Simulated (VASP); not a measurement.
# Si2WC3 (P-3m1) in VASP: further runs

Runs on Si2WC3. Level: PBE. Tasks: relaxation of cell and atoms.

All numbers are computed with VASP 6.6.1; they aren't measurements. Logs are shortened: lines on timing, memory, paths and dates and some standing lists are left out, and cuts for length are marked.

### 1 Starting point

The structure is trigonal, space group P-3m1 (No. 164). Conventional cell: a = 3.263 Å, b = 3.263 Å, c = 8.024 Å, α = 90.00°, β = 90.00°, γ = 120.00°. Si (site symmetry 3m) is surrounded by 6 C at 2.31 Å. W (site symmetry -3m) has 6 C at 2.31 Å as nearest neighbours. C (site symmetry 3m) is surrounded by 3 Si at 2.31 Å and 3 W at 2.31 Å. Around C (site symmetry -3m) lie 6 Si at 2.31 Å.

The cell was built by a generator and needn't be a form met in nature.

### 2 Relaxation of cell and atoms, PBE

File INCAR:

```
ALGO = Fast ; EDIFF = 1E-4
EDIFFG = -0.08 ; ENCUT = 520
GGA = PE ; IBRION = 2
ISIF = 3 ; ISMEAR = 0
LASPH = T ; LCHARG = F
LREAL = F ; LWAVE = F
NELM = 60 ; NSW = 24
PREC = Normal ; SIGMA = 0.15
```

File KPOINTS:

```
k-points
0
Gamma
  6 6 2
```

File POSCAR:

```
Si2WC3
1.0
    3.2629275000      0.0000000000      0.0000000000
   -1.6314637500      2.8257781000      0.0000000000
    0.0000000000      0.0000000000      8.0235922100
Si W C
2 1 3
Direct
    0.3333333300      0.6666666700      0.3333000000
    0.6666666700      0.3333333300      0.6667000000
    0.0000000000      0.0000000000      0.0000000000
    0.6666666700      0.3333333300      0.1667000000
    0.3333333300      0.6666666700      0.8333000000
    0.0000000000      0.0000000000      0.5000000000
```

Potentials or basis: VASP PAW PBE potentials, release 64 (Si, W_sv, C).

Started as:

```sh
$ cat potpaw_PBE.64/Si/POTCAR potpaw_PBE.64/W_sv/POTCAR potpaw_PBE.64/C/POTCAR > POTCAR
$ mpirun -np 1 vasp_std > vasp.out
```

OUTCAR:

```text
EDIFF = 1E-4
   EDIFFG = -0.08
   ENCUT = 520
   GGA = PE
   IBRION = 2
   ISIF = 3
   ISMEAR = 0
   LASPH = T
   LREAL = F
   NELM = 60
   NSW = 24
   PREC = Normal

 ion  position               nearest neighbor table
   1  0.333  0.667  0.333-   4 2.31   4 2.31   4 2.31   6 2.31   6 2.31   6 2.31   3 3.27   3 3.27
                             3 3.27
   2  0.667  0.333  0.667-   5 2.31   5 2.31   5 2.31   6 2.31   6 2.31   6 2.31   3 3.27   3 3.27
                             3 3.27
   3  0.000  0.000  0.000-   4 2.31   5 2.31   5 2.31   4 2.31   4 2.31   5 2.31   1 3.27   2 3.27
                             1 3.27   2 3.27   1 3.27   2 3.27
   4  0.667  0.333  0.167-   1 2.31   1 2.31   1 2.31   3 2.31   3 2.31   3 2.31
   5  0.333  0.667  0.833-   2 2.31   2 2.31   2 2.31   3 2.31   3 2.31   3 2.31
   6  0.000  0.000  0.500-   1 2.31   2 2.31   1 2.31   2 2.31   2 2.31   1 2.31

  LATTYP: Found a hexagonal cell.
 ALAT       =     3.2629275000
 C/A-ratio  =     2.4590163925

  Lattice vectors:

 A1 = (   3.2629275000,   0.0000000000,   0.0000000000)
 A2 = (  -1.6314637500,   2.8257781000,   0.0000000000)
 A3 = (   0.0000000000,   0.0000000000,   8.0235922100)

Analysis of symmetry for initial positions (statically):
=====================================================================
 Subroutine PRICEL returns:
 Original cell was already a primitive cell.

 Routine SETGRP: Setting up the symmetry group for a
 hexagonal supercell.

 Subroutine GETGRP returns: Found 12 space group operations
 (whereof 12 operations were pure point group operations)
 out of a pool of 24 trial point group operations.

The static configuration has the point symmetry D_3d.

Analysis of symmetry for dynamics (positions and initial velocities):
=====================================================================
 Subroutine PRICEL returns:
 Original cell was already a primitive cell.

 Routine SETGRP: Setting up the symmetry group for a
 hexagonal supercell.

 Subroutine GETGRP returns: Found 12 space group operations
 (whereof 12 operations were pure point group operations)
 out of a pool of 24 trial point group operations.

The dynamic configuration has the point symmetry D_3d.

 Subroutine INISYM returns: Found 12 space group operations
 (whereof 12 operations are pure point group operations),
 and found     1 'primitive' translations

----------------------------------------------------------------------------------------

                                     Primitive cell

  volume of cell :      73.9800

  direct lattice vectors                    reciprocal lattice vectors
     3.262927500  0.000000000  0.000000000     0.306473251  0.176942415  0.000000000
    -1.631463750  2.825778100  0.000000000     0.000000000  0.353884829  0.000000000
     0.000000000  0.000000000  8.023592210     0.000000000  0.000000000  0.124632456

  length of vectors
     3.262927500  3.262927495  8.023592210     0.353884829  0.353884829  0.124632456

  position of ions in fractional coordinates (direct lattice)
     0.333333330  0.666666670  0.333300000
     0.666666670  0.333333330  0.666700000
     0.000000000  0.000000000  0.000000000
     0.666666670  0.333333330  0.166700000
     0.333333330  0.666666670  0.833300000
     0.000000000  0.000000000  0.500000000

  ion indices of the primitive-cell ions
   primitive index   ion index
                 1           1
                 2           2
                 3           3
                 4           4
                 5           5
                 6           6

----------------------------------------------------------------------------------------

 KPOINTS: k-points

Automatic generation of k-mesh.
 Grid dimensions read from file:
 generate k-points for:    6    6    2

 Generating k-lattice:

  Cartesian coordinates                     Fractional coordinates (reciprocal lattice)
     0.051078875  0.029490402  0.000000000     0.166666667 -0.000000000  0.000000000
     0.000000000  0.058980805  0.000000000     0.000000000  0.166666667  0.000000000
[... 46 lines left out ...]
   EFERMI_NEDOS =   21; number of points for ismear=-14 and -15
   IALGO  =     68    algorithm
   IMIX   =      4    mixing-type and parameters
     AMIX     =   0.40;   BMIX     =  1.00
     AMIX_MAG =   1.60;   BMIX_MAG =  1.00
  volume/ion in A,a.u.               =      12.33        83.21
  Fermi-wavevector in a.u.,A,eV,Ry     =   1.263367  2.387418 21.716223  1.596097
  Thomas-Fermi vector in A             =   2.396728
   LORBIT       =      0    0 simple, 1 ext, 2 COOP (PROOUT), +10 PAW based schemes
   GGA     = PE    functional components
   LHFCALC =     F    Hartree Fock is set to
   AEXX    =    0.0000 exact exchange contribution
   IVDW    =     0    specifies the selected vdW correction
   LEPSILON=     F    determine dielectric tensor
   LRPA    =     F    only Hartree local field effects (RPA)
 conjugate gradient relaxation of ions
 non-spin polarized calculation
 RMM-DIIS sequential band-by-band and
 Gauss-broadening in eV      SIGMA  =   0.15
  energy-cutoff  :      520.00
  volume of cell :       73.98
 maximum number of plane-waves:      2040
   NGX = 13   NGY = 13   NGZ = 29

--------------------------------------- Ionic step        1  -------------------------------------------

 number of electron      34.0000010 magnetization

 Free energy of the ion-electron system (eV)
  ---------------------------------------------------
  ext. energy  EPLUGINS =         0.00000000
  ---------------------------------------------------
  free energy    TOTEN  =       -44.98337008 eV

  energy without entropy =      -44.95088542  energy(sigma->0) =      -44.96712775

 E-fermi :   7.9739     XC(G=0): -11.6202

 val. band max:        7.9236941164   @ k =   0.5000   0.0000   0.5000
 cond. band min:       8.0181696000   @ k =   0.1667   0.0000   0.0000
 fundamental gap:      0.0944754837
 Fermi energy:         7.9738627606

 k-point     1 :       0.0000    0.0000    0.0000
  band No.  band energies     occupation
      1     -67.1245      2.00000
      2     -31.2076      2.00000
      3     -31.1512      2.00000
      4     -31.1512      2.00000
      5      -6.3704      2.00000
      6      -4.5238      2.00000
[... 438 lines left out ...]
  FREE ENERGIE OF THE ION-ELECTRON SYSTEM (eV)
  ---------------------------------------------------
  free  energy   TOTEN  =       -47.9200185738 eV

  energy  without entropy=      -47.8994104441  energy(sigma->0) =      -47.90971451

[... ionic steps 4 to 7 ...]

--------------------------------------- Ionic step        8  -------------------------------------------

 number of electron      34.0000001 magnetization

------------------------ aborting loop because EDIFF is reached ----------------------------------------

  FORCE on cell =-STRESS in cart. coord.  units (eV):
  Direction    XX          YY          ZZ          XY          YZ          ZX
  --------------------------------------------------------------------------------------
  -------------------------------------------------------------------------------------
  Total       -0.6280188     -0.6280188      0.1263605      0.0000000      0.0000000      0.0000000
  in kB      -18.4240679    -18.4240678      3.7070145      0.0000000      0.0000000      0.0000000
  external PRESSURE =     -11.0470404 kB  Pullay stress =       0.0000000 kB
[... 65 lines left out ...]
  energy  without entropy=      -48.7116420445  energy(sigma->0) =      -48.71802234

--------------------------------------- Ionic step       10  -------------------------------------------

 number of electron      34.0000003 magnetization

 Free energy of the ion-electron system (eV)
  ---------------------------------------------------
  ext. energy  EPLUGINS =         0.00000000
  ---------------------------------------------------
  free energy    TOTEN  =       -48.72815967 eV

  energy without entropy =      -48.71503003  energy(sigma->0) =      -48.72159485

 E-fermi :  12.0011     XC(G=0): -13.0919

 val. band max:       11.8410214170   @ k =   0.0000   0.0000   0.5000
 cond. band min:      12.0413992111   @ k =   0.1667   0.1667   0.0000
 fundamental gap:      0.2003777941
 Fermi energy:        12.0010856606

 k-point     1 :       0.0000    0.0000    0.0000
  band No.  band energies     occupation
      1     -62.6408      2.00000
      2     -26.9822      2.00000
      3     -26.4715      2.00000
      4     -26.4715      2.00000
      5      -5.6840      2.00000
      6      -3.2492      2.00000
[... 358 lines left out ...]
  FREE ENERGIE OF THE ION-ELECTRON SYSTEM (eV)
  ---------------------------------------------------
  free  energy   TOTEN  =       -48.7281596659 eV

  energy  without entropy=      -48.7150300322  energy(sigma->0) =      -48.72159485

 reached required accuracy - stopping structural energy minimisation
```

It took 55 s on 1 thread of Intel Xeon Platinum 8488C (Sapphire Rapids), shared host; peak memory 0.16 GiB.

What came out:

| Quantity | Value |
| --- | --- |
| Free energy | -48.7282 eV |
| Relaxed volume | 9.07 Å³/atom |
| Relaxed cell | a = 2.876 Å, b = 2.876 Å, c = 7.593 Å, α = 90.00°, β = 90.00°, γ = 120.00° |
| Space group after relaxing (to 0.05 Å) | P-3m1 (No. 164) |
| Energy gained by relaxing | 624.1 meV/atom |
| Ionic steps | 10 |
| Pressure after relaxing | 0.2 GPa |
| Largest force after relaxing | 0.055 eV/Å |
| Band gap on the k mesh | none (metal or under the smearing width) |

Forces in eV/Å, atoms in the order of the input:
```
Si   0.000  0.000 -0.024
Si   0.000  0.000  0.024
W    0.000  0.000  0.000
C    0.000  0.000  0.055
C    0.000  0.000 -0.055
C    0.000  0.000  0.000
```

Step by step:
```csv
step,energy change (eV),largest force (eV/Å),pressure (GPa),volume (Å³)
1,0.0000,0.7742,-39.64,73.98
2,-0.6053,7.1187,89.74,45.85
3,-2.9366,3.4095,-0.61,56.63
4,-2.9401,3.5034,0.80,56.27
5,-3.6709,0.7924,6.04,53.60
6,-3.6909,0.5305,7.98,53.11
7,-3.6886,0.2637,-9.18,56.22
8,-3.7410,0.2196,-1.10,54.61
9,-3.7410,0.2337,-0.81,54.58
10,-3.7448,0.0555,0.17,54.39
```

Final structure:
```
Si W C
1.0
     2.87602    0.00000    0.00000
    -1.43801    2.49071    0.00000
     0.00000    0.00000    7.59316
Si W C
2 1 3
Cartesian
  0.0000 1.6605 2.6100
  1.4380 0.8302 4.9831
  -1.4380 2.4907 0.0000
  1.4380 0.8302 1.4756
  0.0000 1.6605 6.1176
  0.0000 0.0000 3.7966
```

Caveat: the k mesh is coarse (spacing up to 0.39 Å⁻¹), so the values aren't converged; the volume moved by over 15 % at a fixed basis, so the end points are rough; the relaxation stopped at a loose force limit of 0.08 eV/Å, so its end isn't a converged minimum. Spin-orbit coupling is left out, which matters for the levels of W.

### 3 Relaxation of cell and atoms, PBE

This run uses another cell than the first one, of 17.77 Å³/atom, 1.441 times its volume.

INCAR is that of step 2.

File KPOINTS:

```
k-points
0
Gamma
  5 5 2
```

File POSCAR:

```
Si2WC3
1.0
    3.8235881300      0.0000000000      0.0000000000
   -1.9117940600      3.3113244500      0.0000000000
    0.0000000000      0.0000000000      8.4223251300
Si W C
2 1 3
Direct
    0.0000000000      0.0000000000      0.2786067200
    0.0000000000      0.0000000000      0.7213932800
    0.0000000000      0.0000000000      0.5000000000
    0.3333333300      0.6666666700      0.5000000000
    0.6666666700      0.3333333300      0.5000000000
    0.0000000000      0.0000000000      0.0000000000
```

Potentials or basis: VASP PAW PBE potentials, release 64 (Si, W_sv, C).

Started as:

```sh
$ cat potpaw_PBE.64/Si/POTCAR potpaw_PBE.64/W_sv/POTCAR potpaw_PBE.64/C/POTCAR > POTCAR
$ mpirun -np 1 vasp_std > vasp.out
```

Run time: 2.4 min. Hardware: 1 thread of Intel Xeon Platinum 8488C (Sapphire Rapids), shared host; peak memory 0.19 GiB.

The run converged. Its results:

```
Free energy                            : -40.6760 eV
Relaxed volume                         : 17.20 Å³/atom
Relaxed cell                           : a = 3.786 Å, b = 3.786 Å, c = 8.310 Å, α = 90.00°, β = 90.00°, γ = 120.00°
Space group after relaxing (to 0.05 Å) : P6/mmm (No. 191)
Energy gained by relaxing              : 1930.1 meV/atom
Ionic steps                            : 14
Pressure after relaxing                : -0.2 GPa
Largest force after relaxing           : 0.045 eV/Å
Band gap on the k mesh                 : none (metal or under the smearing width)
```

Forces on the atoms (eV/Å):
```
Si   0.000  0.000  0.045
Si   0.000  0.000 -0.045
W    0.000  0.000  0.000
C    0.000  0.000  0.000
C    0.000  0.000  0.000
C    0.000  0.000  0.000
```

Stress tensor (GPa, compression positive):
```
-0.29  0.00  0.00
 0.00 -0.29  0.00
 0.00  0.00  0.03
```

The path:
```csv
step,energy change (eV),largest force (eV/Å),pressure (GPa),volume (Å³)
1,0.0000,19.7624,24.75,106.64
2,-3.2778,3.3130,-9.55,147.92
3,-6.9273,3.0347,-11.96,146.99
4,-7.2424,3.0196,-12.45,145.92
5,-7.7893,2.6766,-15.71,126.52
6,-8.3487,3.7795,-12.79,116.64
7,-11.4564,1.0615,3.53,98.83
8,-11.4662,0.5623,4.82,98.07
9,-11.4900,1.9299,2.47,102.56
10,-11.5491,0.6839,3.28,100.51
11,-11.5521,0.4946,-2.97,105.32
12,-11.5794,0.0509,-0.02,102.93
13,-11.5794,0.0273,-0.19,102.98
14,-11.5803,0.0450,-0.18,103.17
```

Final structure:
```
CELL_PARAMETERS angstrom
3.78621 0.00000 0.00000
-1.89311 3.27896 0.00000
0.00000 0.00000 8.31036
ATOMIC_POSITIONS crystal
Si 0.00000 0.00000 0.20276
Si 0.00000 0.00000 0.79724
W 0.00000 0.00000 0.50000
C 0.33333 0.66667 0.50000
C 0.66667 0.33333 0.50000
C 0.00000 0.00000 0.00000
```

Levels at points of the mesh, in eV from the Fermi level:
| k point | band 15 | band 16 | band 17 | band 18 | band 19 | band 20 |
| --- | --- | --- | --- | --- | --- | --- |
| (0.00, 0.00, 0.00) | -0.18 | -0.18 | -0.04 | 1.23 | 2.01 | 2.01 |
| (0.00, 0.00, 0.50) | -0.72 | 0.32 | 0.32 | 1.80 | 1.80 | 2.04 |

Caveat: the k mesh is coarse (spacing up to 0.38 Å⁻¹), so the values aren't converged; the relaxation stopped at a loose force limit of 0.08 eV/Å, so its end isn't a converged minimum.

### 4 Relaxation of cell and atoms, PBE

This run uses another cell than the first one, of 14.26 Å³/atom, 1.156 times its volume.

INCAR is that of step 3.

File KPOINTS:

```
k-points
0
Gamma
  4 4 4
```

File POSCAR:

```
Si2WC3
1.0
    2.4089802700      1.3908254100      4.2557403500
   -2.4089802700      1.3908254100      4.2557403500
    0.0000000000     -2.7816508200      4.2557403500
Si W C
2 1 3
Direct
    0.6174087500      0.6174087500      0.6174087500
    0.3825912500      0.3825912500      0.3825912500
    0.0000000000      0.0000000000      0.0000000000
    0.5000000000      0.0000000000      0.0000000000
    0.0000000000      0.5000000000      0.0000000000
    0.0000000000      0.0000000000      0.5000000000
```

Started as:

```sh
$ cat potpaw_PBE.64/Si/POTCAR potpaw_PBE.64/W_sv/POTCAR potpaw_PBE.64/C/POTCAR > POTCAR
$ mpirun -np 1 vasp_std > vasp.out
```

Wall time 79 s (1 thread of Intel Xeon Platinum 8488C (Sapphire Rapids), shared host); peak memory 0.17 GiB.

The run converged. Its results:

```
Free energy                            : -40.8697 eV
Relaxed volume                         : 10.28 Å³/atom
Relaxed cell                           : a = 4.577 Å, b = 4.577 Å, c = 4.577 Å, α = 56.10°, β = 56.10°, γ = 56.10°
Space group after relaxing (to 0.05 Å) : R-3m (No. 166)
Energy gained by relaxing              : 572.5 meV/atom
Ionic steps                            : 12
Pressure after relaxing                : 0.0 GPa
Largest force after relaxing           : 0.079 eV/Å
Band gap on the k mesh                 : none (metal or under the smearing width)
```

Forces in eV/Å, atoms in the order of the input:
```
Si   0.000  0.000 -0.079
Si   0.000  0.000  0.079
W    0.000  0.000  0.000
C    0.000  0.000  0.000
C    0.000  0.000  0.000
C    0.000  0.000  0.000
```

Stress tensor (GPa, compression positive):
```
 0.55  0.00  0.00
 0.00  0.55  0.00
 0.00  0.00 -1.22
```

Step by step:
| step | energy change (eV) | largest force (eV/Å) | pressure (GPa) | volume (Å³) |
| --- | --- | --- | --- | --- |
| 1 | 0.0000 | 0.0903 | -31.86 | 85.55 |
| 2 | -2.5105 | 1.2384 | 34.82 | 54.99 |
| 3 | -3.2062 | 0.9306 | 0.24 | 62.37 |
| 4 | -3.2056 | 0.9489 | 1.52 | 61.95 |
| 5 | -3.2954 | 0.6212 | 2.46 | 61.74 |
| 6 | -3.2978 | 0.5384 | 2.83 | 61.70 |
| 7 | -3.3430 | 0.3119 | -2.22 | 63.24 |
| 8 | -3.3436 | 0.2634 | -3.45 | 63.56 |
| 9 | -3.3825 | 0.0348 | -2.44 | 63.10 |
| 10 | -3.4044 | 0.2900 | -1.08 | 62.58 |
| 11 | -3.4070 | 0.4358 | -0.74 | 62.38 |
| 12 | -3.4349 | 0.0788 | -0.04 | 61.67 |

Final structure:
```xyz
6
Lattice="2.1523 1.2426 3.8431 -2.1523 1.2426 3.8431 0.0000 -2.4853 3.8431" Properties=species:S:1:pos:R:3 pbc="T T T"
Si    0.0000    0.0000    6.9141
Si    0.0000    0.0000    4.6152
W     0.0000    0.0000    0.0000
C     1.0762    0.6213    1.9216
C    -1.0762    0.6213    1.9216
C     0.0000   -1.2426    1.9216
```

Levels at points of the mesh, in eV from the Fermi level:
| k point | band 14 | band 15 | band 16 | band 17 | band 18 | band 19 | band 20 | band 21 |
| --- | --- | --- | --- | --- | --- | --- | --- | --- |
| (0.00, 0.00, 0.00) | -4.52 | -3.87 | -1.49 | -1.28 | -1.28 | 2.25 | 2.25 | 2.74 |
| (0.50, 0.00, 0.00) | -3.37 | -2.22 | -1.04 | -0.60 | 0.61 | 0.96 | 2.61 | 2.90 |
| (0.50, 0.50, 0.00) | -1.94 | -1.74 | -0.52 | -0.09 | 0.21 | 0.48 | 1.57 | 2.24 |
| (0.50, 0.50, 0.50) | -4.67 | -1.68 | -0.43 | -0.43 | 1.50 | 2.00 | 2.00 | 4.36 |

Caveat: the k mesh is coarse (spacing up to 0.40 Å⁻¹), so the values aren't converged; the volume moved by over 15 % at a fixed basis, so the end points are rough; the relaxation stopped at a loose force limit of 0.08 eV/Å, so its end isn't a converged minimum.

### 5 Summary

| k mesh | gap on the mesh (eV) | pressure (GPa) | relaxed volume (Å³/atom) | largest force (eV/Å) |
| --- | --- | --- | --- | --- |
| 6 × 6 × 2 | none | 0.2 | 9.07 | 0.06 |
| 5 × 5 × 2 | none | -0.2 | 17.20 | 0.04 |
| 4 × 4 × 4 | none | 0.0 | 10.28 | 0.08 |

Alike in all rows: task relaxation of cell and atoms; level PBE; potentials or basis VASP PAW PBE potentials, release 64 (Si, W_sv, C); no spin polarisation; cell relaxed; cutoff (eV) 520; smearing gaussian 0.15 eV; the mesh is coarse, so values aren't converged.

Caveats: all runs use coarse meshes; the relaxation stopped at a loose force limit of 0.08 eV/Å, so its end isn't a converged minimum; the volume moved by over 15 % at a fixed basis, so the end points are rough (some runs).

Absolute energies hang on the potentials; compare differences alone.
